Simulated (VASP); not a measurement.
Computed with PBE GGA, VASP's PBE PAW potentials (set 64) (plane waves; VASP).

A VASP calculation is set up with these files.

**POSCAR**
```
SnS2
1.0
  1.7594644790  -3.0474859352   0.0000000000
  1.7594644790   3.0474859352   0.0000000000
  0.0000000000   0.0000000000   5.0170944621
Sn S
1 2
Cartesian
  0.0000000000   0.0000000000   0.0000000000
  1.7594644790   1.0158306767   1.4646389529
  1.7594644790  -1.0158306767   3.5524555092
```

**KPOINTS**
```
Automatic
0
Gamma
  7 7 5
0 0 0
```

**INCAR**
```
! general
SYSTEM  = SnS2
PREC    = Accurate
ENCUT   = 500
LREAL   = .False.
LASPH   = .True.

! electronic loop
EDIFF   = 1E-6
NELM    = 100
ALGO    = Normal
LMAXMIX = 4

! smearing
ISMEAR  = 0
SIGMA   = 0.05

! functional
GGA     = PE

! ions
IBRION  = 2
NSW     = 40
ISIF    = 3
EDIFFG  = -0.02
PSTRESS = 300

! output
LWAVE   = .False.
LCHARG  = .False.
```

POTCAR, in this order: Sn_d S (PBE.64 set). Program: vasp_std.

The run wrote:

File OSZICAR:
```
...
DAV:   5    -0.119280031334E+02   -0.95217E-06   -0.10633E-06   787   0.140E-02
   4 F= -.23812759E+01 E0= -.23812759E+01  d E =-.917670E-01
       N       E                     dE             d eps       ncg     rms          rms(c)
DAV:   1    -0.118817302611E+02    0.46272E-01   -0.11607E+00  1115   0.945E+00    0.657E-01
DAV:   2    -0.118815943478E+02    0.13591E-03   -0.70834E-02  1464   0.245E+00    0.368E-01
DAV:   3    -0.118801647788E+02    0.14296E-02   -0.31072E-03  1383   0.900E-01    0.179E-01
DAV:   4    -0.118799189216E+02    0.24586E-03   -0.10918E-03  1628   0.477E-01    0.539E-02
DAV:   5    -0.118799229746E+02   -0.40530E-05   -0.74210E-05  1205   0.723E-02    0.327E-02
DAV:   6    -0.118799239792E+02   -0.10046E-05   -0.85577E-06  1754   0.520E-02    0.139E-02
DAV:   7    -0.118799254971E+02   -0.15179E-05   -0.31470E-06   950   0.230E-02    0.288E-03
DAV:   8    -0.118799256010E+02   -0.10389E-06   -0.34343E-07   617   0.685E-03
   5 F= -.23957740E+01 E0= -.23957396E+01  d E =-.144981E-01
       N       E                     dE             d eps       ncg     rms          rms(c)
DAV:   1    -0.118478080134E+02    0.32117E-01   -0.37563E-01  1125   0.540E+00    0.396E-01
DAV:   2    -0.118475593994E+02    0.24861E-03   -0.23242E-02  1456   0.135E+00    0.218E-01
DAV:   3    -0.118470679062E+02    0.49149E-03   -0.10377E-03  1398   0.502E-01    0.108E-01
DAV:   4    -0.118469788307E+02    0.89076E-04   -0.38191E-04  1659   0.294E-01    0.303E-02
DAV:   5    -0.118469815416E+02   -0.27109E-05   -0.29782E-05  1186   0.460E-02    0.179E-02
DAV:   6    -0.118469825762E+02   -0.10346E-05   -0.29246E-06  1224   0.317E-02    0.694E-03
DAV:   7    -0.118469835393E+02   -0.96313E-06   -0.11679E-06   653   0.148E-02
   6 F= -.23983112E+01 E0= -.23978198E+01  d E =-.170353E-01
       N       E                     dE             d eps       ncg     rms          rms(c)
DAV:   1    -0.118357218497E+02    0.11261E-01   -0.40728E-02  1119   0.178E+00    0.144E-01
DAV:   2    -0.118356529050E+02    0.68945E-04   -0.26032E-03  1472   0.426E-01    0.712E-02
DAV:   3    -0.118355913951E+02    0.61510E-04   -0.12523E-04  1367   0.167E-01    0.344E-02
DAV:   4    -0.118355817168E+02    0.96783E-05   -0.44726E-05  1632   0.974E-02    0.117E-02
DAV:   5    -0.118355826073E+02   -0.89053E-06   -0.35199E-06  1126   0.158E-02
   7 F= -.23985842E+01 E0= -.23979258E+01  d E =-.173083E-01
       N       E                     dE             d eps       ncg     rms          rms(c)
DAV:   1    -0.118130285560E+02    0.22553E-01   -0.16253E-01  1109   0.356E+00    0.290E-01
DAV:   2    -0.118127548472E+02    0.27371E-03   -0.10592E-02  1471   0.853E-01    0.140E-01
DAV:   3    -0.118125010737E+02    0.25377E-03   -0.52314E-04  1356   0.337E-01    0.662E-02
DAV:   4    -0.118124610622E+02    0.40012E-04   -0.18000E-04  1607   0.189E-01    0.257E-02
DAV:   5    -0.118124627371E+02   -0.16749E-05   -0.13599E-05  1201   0.308E-02    0.145E-02
DAV:   6    -0.118124636036E+02   -0.86654E-06   -0.13084E-06   736   0.226E-02
   8 F= -.23987856E+01 E0= -.23982409E+01  d E =-.175097E-01
       N       E                     dE             d eps       ncg     rms          rms(c)
DAV:   1    -0.118046770099E+02    0.77857E-02   -0.33392E-01  1144   0.466E+00    0.534E-01
DAV:   2    -0.118016908288E+02    0.29862E-02   -0.23175E-02  1296   0.193E+00    0.289E-01
DAV:   3    -0.118002225301E+02    0.14683E-02   -0.24049E-03  1541   0.677E-01    0.133E-01
DAV:   4    -0.117999632776E+02    0.25925E-03   -0.56096E-04  1505   0.344E-01    0.412E-02
DAV:   5    -0.117999569850E+02    0.62926E-05   -0.89893E-05  1708   0.108E-01    0.192E-02
DAV:   6    -0.117999568538E+02    0.13124E-06   -0.11591E-05  1200   0.303E-02    0.601E-03
DAV:   7    -0.117999570026E+02   -0.14886E-06   -0.81482E-07   634   0.139E-02
   9 F= -.24017104E+01 E0= -.24013940E+01  d E =-.292480E-02
       N       E                     dE             d eps       ncg     rms          rms(c)
DAV:   1    -0.117892630963E+02    0.10694E-01   -0.54659E-01  1127   0.597E+00    0.686E-01
DAV:   2    -0.117844445703E+02    0.48185E-02   -0.37898E-02  1297   0.244E+00    0.375E-01
DAV:   3    -0.117820192426E+02    0.24253E-02   -0.39185E-03  1577   0.870E-01    0.172E-01
DAV:   4    -0.117815939860E+02    0.42526E-03   -0.90999E-04  1536   0.441E-01    0.521E-02
DAV:   5    -0.117815833147E+02    0.10671E-04   -0.14210E-04  1733   0.137E-01    0.241E-02
DAV:   6    -0.117815829258E+02    0.38892E-06   -0.19322E-05  1228   0.386E-02    0.698E-03
DAV:   7    -0.117815831092E+02   -0.18345E-06   -0.13762E-06   745   0.179E-02
  10 F= -.24037540E+01 E0= -.24036436E+01  d E =-.496845E-02
       N       E                     dE             d eps       ncg     rms          rms(c)
DAV:   1    -0.117675739657E+02    0.14009E-01   -0.22143E+00  1144   0.120E+01    0.140E+00
DAV:   2    -0.117482098074E+02    0.19364E-01   -0.15019E-01  1285   0.448E+00    0.757E-01
DAV:   3    -0.117382423518E+02    0.99675E-02   -0.15554E-02  1482   0.162E+00    0.342E-01
DAV:   4    -0.117365589628E+02    0.16834E-02   -0.34541E-03  1497   0.868E-01    0.106E-01
DAV:   5    -0.117365139772E+02    0.44986E-04   -0.53711E-04  1751   0.269E-01    0.499E-02
DAV:   6    -0.117365123597E+02    0.16174E-05   -0.79286E-05  1205   0.769E-02    0.121E-02
DAV:   7    -0.117365124189E+02   -0.59184E-07   -0.70367E-06  1330   0.372E-02
  11 F= -.24020101E+01 E0= -.24020030E+01  d E =-.322448E-02
       N       E                     dE             d eps       ncg     rms          rms(c)
DAV:   1    -0.117856730570E+02   -0.49161E-01   -0.11391E+00  1137   0.883E+00    0.979E-01
DAV:   2    -0.117757562364E+02    0.99168E-02   -0.78528E-02  1314   0.344E+00    0.545E-01
DAV:   3    -0.117706730390E+02    0.50832E-02   -0.74380E-03  1424   0.119E+00    0.250E-01
DAV:   4    -0.117697478727E+02    0.92517E-03   -0.19178E-03  1537   0.615E-01    0.693E-02
DAV:   5    -0.117697287216E+02    0.19151E-04   -0.26565E-04  1755   0.180E-01    0.298E-02
DAV:   6    -0.117697260375E+02    0.26841E-05   -0.28554E-05  1193   0.478E-02    0.915E-03
DAV:   7    -0.117697261659E+02   -0.12839E-06   -0.23164E-06  1140   0.197E-02
  12 F= -.24040378E+01 E0= -.24039828E+01  d E =-.525221E-02
       N       E                     dE             d eps       ncg     rms          rms(c)
DAV:   1    -0.118864112711E+02   -0.11669E+00   -0.56533E-01  1393   0.127E+01    0.976E-01
DAV:   2    -0.118721948497E+02    0.14216E-01   -0.40359E-02  1442   0.332E+00    0.417E-01
DAV:   3    -0.118676036653E+02    0.45912E-02   -0.12037E-02  1410   0.195E+00    0.112E-01
DAV:   4    -0.118674472540E+02    0.15641E-03   -0.10595E-03  1437   0.311E-01    0.542E-02
DAV:   5    -0.118673855450E+02    0.61709E-04   -0.73239E-05  1693   0.142E-01    0.246E-02
DAV:   6    -0.118673754857E+02    0.10059E-04   -0.13691E-05  1392   0.471E-02    0.746E-03
DAV:   7    -0.118673727290E+02    0.27566E-05   -0.56355E-07   640   0.152E-02    0.244E-03
DAV:   8    -0.118673727551E+02   -0.26025E-07   -0.40081E-07   581   0.810E-03
  13 F= -.24016080E+01 E0= -.24015745E+01  d E =0.242984E-02
       N       E                     dE             d eps       ncg     rms          rms(c)
DAV:   1    -0.118032967116E+02    0.64076E-01   -0.34217E-01  1392   0.959E+00    0.776E-01
DAV:   2    -0.117944900831E+02    0.88066E-02   -0.24779E-02  1440   0.264E+00    0.326E-01
DAV:   3    -0.117917177822E+02    0.27723E-02   -0.71736E-03  1410   0.152E+00    0.903E-02
DAV:   4    -0.117916394629E+02    0.78319E-04   -0.64770E-04  1532   0.247E-01    0.422E-02
DAV:   5    -0.117916172010E+02    0.22262E-04   -0.39915E-05  1687   0.105E-01    0.195E-02
DAV:   6    -0.117916175508E+02   -0.34981E-06   -0.80462E-06  1261   0.343E-02
  14 F= -.24042411E+01 E0= -.24041920E+01  d E =-.203316E-03
```

File OUTCAR:
```
------------------------ aborting loop because EDIFF is reached ----------------------------------------
  FORCE on cell =-STRESS in cart. coord.  units (eV):
  Direction    XX          YY          ZZ          XY          YZ          ZX
  --------------------------------------------------------------------------------------
  Total        9.4001319      9.4002305      9.3944980      0.0000000      0.0000000     -0.0000000
  in kB      300.4076382    300.4107891    300.2275896      0.0000000      0.0000000     -0.0000000
  external PRESSURE =       0.3486723 kB  Pullay stress =     300.0000000 kB
  volume of cell :       50.13
      direct lattice vectors                 reciprocal lattice vectors
     1.733374486 -3.002308424  0.000000000     0.288454690 -0.166538520  0.000000000
     1.733374486  3.002308424  0.000000000     0.288454690  0.166538520 -0.000000000
    -0.000000000  0.000000000  4.816769459    -0.000000000  0.000000000  0.207608026
  FREE ENERGIE OF THE ION-ELECTRON SYSTEM (eV)
  ---------------------------------------------------
  free  energy   TOTEN  =       -11.7916175508 eV

  energy  without entropy=      -11.7915192724  energy(sigma->0) =      -11.79156841
  enthalpy is  TOTEN    =        -2.4042411243 eV   P V=        9.3873764265

 reached required accuracy - stopping structural energy minimisation
```
(Selected blocks of OUTCAR.)

### CONTCAR
```
SnS2
   1.00000000000000
     1.7333744862381359   -3.0023084235093376    0.0000000000000000
     1.7333744862381359    3.0023084235093376    0.0000000000000000
    -0.0000000000000000    0.0000000000000000    4.8167694587113541
  Sn              S
     1     2
Direct
     0.0000000000000000    0.0000000000000000    0.0000000000000000
     0.3333330000000032    0.6666669999999968    0.3036014711945207
     0.6666669999999968    0.3333330000000032    0.6963985288054791
```

Energy and stress use the plane-wave basis of the starting cell. Without a dispersion term in the relaxation, distances and binding between the weakly bound layers, chains or molecules are unreliable, and so is what depends on them.

The compound is SnS2 in the 1T layered structure. This run relaxes it under an external pressure of 30 GPa. Symmetry was kept, so distortions that lower it aren't found.
